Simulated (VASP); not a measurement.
```
CELL_PARAMETERS angstrom
      0.00000     1.75634     1.75634
      1.75634     0.00000     1.75634
      1.75634     1.75634     0.00000
ATOMIC_POSITIONS crystal
  Ni 0.00000 0.00000 0.00000
```
Starting moments (μB, in the order of the record's atoms Ni): 0.6.

Level of theory: PBE GGA, VASP's PBE PAW potentials (set 64) (plane waves; VASP). Numerical set-up: 480 eV cut-off, 16×16×16 Γ-centred mesh, first-order Methfessel-Paxton smearing of 0.10 eV, potentials Ni.

Each row applies one change to this cell, which was relaxed at other settings and keeps the small stress of the first row; at a fixed cut-off the stress holds a Pulay part, so it need not integrate to ΔE exactly. Stress is in GPa, positive when the cell is compressed.

```tsv
change	ΔE (meV/atom)	σxx	σyy	σzz	largest shear component, with its sign (GPa)	largest force (eV/Å)	moment (μB)
none	0.0	0.55	0.55	0.55	0.00	0.000	0.59
uniaxial strain of +1.5 % along y	1.5	-1.71	-3.52	-1.71	0.00	0.000	0.60
isotropic strain of +1.5 %	?	?	?	?	?	?	?
uniaxial strain of -0.5 % along x	0.5	1.97	1.36	1.36	0.00	0.000	0.59
```

Problem. Some entries are withheld; supply them.

Solution. 
- isotropic strain of +1.5 %, ΔE (meV/atom): 11.0
- isotropic strain of +1.5 %, σxx: -7.44
- isotropic strain of +1.5 %, σyy: -7.44
- isotropic strain of +1.5 %, σzz: -7.44
- isotropic strain of +1.5 %, largest shear component, with its sign (GPa): 0.00
- isotropic strain of +1.5 %, largest force (eV/Å): 0.000
- isotropic strain of +1.5 %, moment (μB): 0.60

Failed runs are left out, and for metals the shear rows, which the mesh's noise covers.

The compound is Ni in the fcc structure. The spin order is the one that the start imposed; others were not tried in this run.
